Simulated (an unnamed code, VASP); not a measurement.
# Cross-check of SbP between VASP and the unnamed code, part 2 of 2

One calculation is typed for both programs; each brings its own data sets. How far apart do they land? The cell is generated by rule, not measured, and may not be a known phase. The cell is taken from a series of runs on this material, whose earlier steps may have relaxed, scaled, displaced or heated it; both programs get it as it stands.

VASP 6.6.1 and the unnamed code.

So far. Step 2 (VASP: single point, r2SCAN, pair 1): The run ends at a pressure of 0.06 GPa, with forces up to 0.15 eV/Å. Step 3 (unnamed code: single point, r2SCAN, pair 1): The run ends at a pressure of 0.18 GPa, with forces up to 0.15 eV/Å.

The structure was built from a prototype and need not be the compound's stable phase.

## 5. The unnamed code: single point, r2SCAN, pair 2

Level of this step: the unnamed code beside VASP: Kohn-Sham DFT, plane waves, r2SCAN (unnamed code).

A single point takes one fixed geometry, so differences don't come from the geometry; what else differs is listed under the comparison.

The cell is taken from a series of runs on this material, whose earlier steps may have relaxed, scaled, displaced or heated it; both programs get it as it stands.

Input file input.yaml:

```yaml
crystal:
  lattice:
    - [3.8101862182, 2.9157e-06, 0.0]
    - [-5.0501e-06, 6.5994361162, 0.0]
    - [0.0, 0.0, 7.137504629]
  atoms:
    - { symbol: Sb, position: [0.0, -0.0019789611, 0.0015922595] }
    - { symbol: Sb, position: [0.5, 0.5019789611, -0.0015922595] }
    - { symbol: Sb, position: [0.0, 0.0019789611, 0.5015922595] }
    - { symbol: Sb, position: [0.5, 0.4980210389, 0.4984077405] }
    - { symbol: P, position: [0.0, 0.3333333333, 0.261208399] }
    - { symbol: P, position: [0.5, 0.8333333333, 0.238791601] }
    - { symbol: P, position: [0.5, 0.1666666667, 0.738791601] }
    - { symbol: P, position: [0.0, 0.6666666667, 0.761208399] }
kpoints:
  mp_grid: { grid: [10, 6, 6] }
hamiltonian:
  xc: r2scan
scf:
  occupations: { method: methfessel_paxton, width: 0.2 }
output:
  forces: true
  stress: true
  eigenvalues: true
```

Launch:

```bash
$ dft run input.yaml --threads 4 --pin off --max-ram 7168MiB --backend cpu --events-out ev --progress --plain --runs-dir out
```

Numbers of over 12 decimals in the logs are rounded to 6 here.

Log:

```text
[...]
Crystal: 8 atoms, lattice volume = 179.473 Å³
Basis set: ecut = 500 eV, 4495 PW (Γ), exchange–correlation on 120×200×216 points (64 copies of the dense FFT grid, shifted against one another)
Bands: 48, of which v1, the nominal top of the filled ones, is band 40 counted from 1 (39 counted from 0)
Symmetry: 8 space group operations
[...]
k-points: 96 of 360
[...]
k-point 0: bands = [... 36 lower, 9.1626, 9.3209, 9.7974, 10.1446, 10.3041, 11.0236, 11.0768, 11.9102, ... 4 higher]
  k-point 1: bands = [... 36 lower, 8.9380, 9.2463, 9.4413, 10.8151, 10.8772, 10.9347, 11.1255, 11.9562, ... 4 higher]
  k-point 2: bands = [... 36 lower, 8.8337, 9.0877, 9.1646, 10.4006, 11.4298, 11.8472, 11.9994, 12.0795, ... 4 higher]
  k-point 95: bands = [... 36 lower, 7.2057, 7.2057, 7.2057, 7.2057, 11.9469, 11.9469, 11.9469, 11.9469, ... 4 higher]
[key lines of the parts left out:]
SCF converged after 7 iterations
Free energy (F): -29030.786810 eV
Fermi energy:    10.275871 eV
P = ⅓ Tr σ = 0.4986 GPa (4.986 kbar)
```

It took 28 s on 4 threads of Arm Neoverse V1, shared host; peak memory 1.3 GiB.

The run ends at a pressure of 0.50 GPa, with forces up to 0.30 eV/Å.

## 6. VASP: single point, r2SCAN, pair 2

The same cell, functional, mesh and smearing now go to VASP, with its own data sets.

Input file INCAR:

```
SYSTEM = SbP
PREC = Accurate
ENCUT = 550
EDIFF = 1E-06
NELM = 120
ISMEAR = 1
SIGMA = 0.2
LREAL = .FALSE.
ALGO = Normal
METAGGA = R2SCAN
LASPH = .TRUE.
NBANDS = 28
LORBIT = 11
LWAVE = .FALSE.
LCHARG = .FALSE.
ISIF = 2
GGA_COMPAT = .FALSE.
LMIXTAU = .TRUE.
KPAR = 2
```

Input file POSCAR:

```
SbP
1.0
    3.8101862182      0.0000029157      0.0000000000
   -0.0000050501      6.5994361162      0.0000000000
    0.0000000000      0.0000000000      7.1375046290
Sb P
4 4
Direct
    0.0000000000      0.9980210389      0.0015922595
    0.5000000000      0.5019789611      0.9984077405
    0.0000000000      0.0019789611      0.5015922595
    0.5000000000      0.4980210389      0.4984077405
    0.0000000000      0.3333333333      0.2612083990
    0.5000000000      0.8333333333      0.2387916010
    0.5000000000      0.1666666667      0.7387916010
    0.0000000000      0.6666666667      0.7612083990
```

Input file KPOINTS:

```
Automatic mesh
0
Gamma
10 6 6
0 0 0
```

Potentials, in the order of the species: Sb and P (PBE family, release 64).

Launch:

```bash
$ mpirun -np 2 vasp_std
```

Log:

```text
[banner, memory and clock lines left out]
running    2 mpi-ranks, on    1 nodes
[...]
[... a notice as in an earlier step ...]

 LDA part: xc-table for (None), standard interpolation
 POSCAR, INCAR and KPOINTS ok, starting setup
[...]
entering main loop
       N       E                     dE             d eps       ncg     rms          rms(c)
DAV:   1     0.103801067000E+03    0.10380E+03   -0.15790E+04  5376   0.127E+03
DAV:   2    -0.124742868927E+03   -0.22854E+03   -0.22197E+03  6524   0.206E+02
DAV:   3    -0.142740535181E+03   -0.17998E+02   -0.17532E+02  6756   0.604E+01
DAV:   4    -0.143173098464E+03   -0.43256E+00   -0.42852E+00  6820   0.949E+00
[...]
DAV:  16    -0.136327772361E+03   -0.10292E-04   -0.14447E-05  5956   0.304E-02    0.472E-03
DAV:  17    -0.136327785015E+03   -0.12655E-04   -0.38321E-06  5564   0.146E-02    0.358E-03
DAV:  18    -0.136327784944E+03    0.71011E-07   -0.17125E-07  3224   0.223E-03
   1 F= -.13632778E+03 E0= -.13632784E+03  d E =0.162816E-03
```

Hardware: 2 MPI ranks of Intel Xeon 6975P-C (Granite Rapids), shared host.

Parts of OUTCAR (step 6):

```text
  Total       -0.0449939      0.2875899      1.0741850     -0.0000003     -0.0000000      0.0000000
  in kB       -0.4016662      2.5673483      9.5893731     -0.0000023     -0.0000000      0.0000000
  external PRESSURE =       3.9183517 kB  Pullay stress =       0.0000000 kB

 POSITION                                       TOTAL-FORCE (eV/Angst)
 -----------------------------------------------------------------------------------
     -0.00001      6.58638      0.01136         0.000000     -0.184891      0.154808
      1.90509      3.31278      7.12614        -0.000000      0.184891     -0.154808
     -0.00000      0.01306      3.58012        -0.000000      0.184891      0.154808
      1.90509      3.28666      3.55739         0.000000     -0.184891     -0.154808
     -0.00000      2.19981      1.86438        -0.000000      0.005596      0.285768
      1.90509      5.49953      1.70438        -0.000000      0.005596     -0.285768
      1.90509      1.09991      5.27313         0.000000     -0.005596     -0.285768
     -0.00000      4.39962      5.43313         0.000000     -0.005596      0.285768
 -----------------------------------------------------------------------------------
    total drift:                                0.000000     -0.000000      0.000000

  FREE ENERGIE OF THE ION-ELECTRON SYSTEM (eV)
  ---------------------------------------------------
  free  energy   TOTEN  =      -136.3277849445 eV

  energy  without entropy=     -136.3279477606  energy(sigma->0) =     -136.32783922

[... 2 parts as in an earlier step ...]

[... 1 further part left out ...]
[key lines of the parts left out:]
E-fermi :   7.9334
```

The run ends at a pressure of 0.39 GPa, with forces up to 0.29 eV/Å.

## 7. Comparison

What differs besides the data sets and the points named for the pairs above, as far as they apply: the data sets hold 80 valence electrons in the unnamed code (on its default PAW (the set named soft_2) files) and 40 in VASP. Total energies have different zeros and are not compared.

Both answers:

| quantity | unnamed code | VASP | difference |
| --- | --- | --- | --- |
| pressure (GPa) | 0.50 | 0.39 | +0.11 |

Forces (eV/Å; atoms numbered as in POSCAR):

| atom | unnamed code x, y, z | VASP x, y, z |
| --- | --- | --- |
| Sb1 | 0.000, -0.194, 0.158 | 0.000, -0.185, 0.155 |
| Sb2 | 0.000, 0.194, -0.158 | 0.000, 0.185, -0.155 |
| Sb3 | 0.000, 0.194, 0.158 | 0.000, 0.185, 0.155 |
| Sb4 | 0.000, -0.194, -0.158 | 0.000, -0.185, -0.155 |
| P5 | 0.000, 0.006, 0.296 | 0.000, 0.006, 0.286 |
| P6 | 0.000, 0.006, -0.296 | 0.000, 0.006, -0.286 |
| P7 | 0.000, -0.006, -0.296 | 0.000, -0.006, -0.286 |
| P8 | 0.000, -0.006, 0.296 | 0.000, -0.006, 0.286 |

The forces differ by 5.7 meV/Å r.m.s., which is 3.7 % of the r.m.s. force of 0.153 eV/Å (both taken over all components).

## 8. Outcome

| Quantity | Value |
| --- | --- |
| r.m.s. force difference (single point, r2SCAN, pair 1) | 2.8 meV/Å |
| r.m.s. force difference (single point, r2SCAN, pair 2) | 5.7 meV/Å |

In words: The r.m.s. force difference is 5.7 meV/Å (single point, r2SCAN, pair 2), within the 12 meV/Å picked in this series as the mark of a large difference. The data sets hold unlike numbers of valence electrons (80 in the unnamed code and 40 in VASP), so part of the differences may come from the potentials. Such differences can come from data sets, numerical settings and the points named under the comparisons, not from the functional's error against experiment.

[Lines on the potential files, build, host, timing and source positions are cut from VASP's logs without a mark.]

[Logs are printed without paths, hosts, clocks, repeated set-up lines and the standing remarks that a program may print on its own settings, such as how far it seeks lower states.]

[Hosts, paths, dates, database ids (printed as entryN), source tags and the programs' standing remarks are cut or masked in the printed files.]

[VASP runs that did not converge can be left out without a line of their own.]
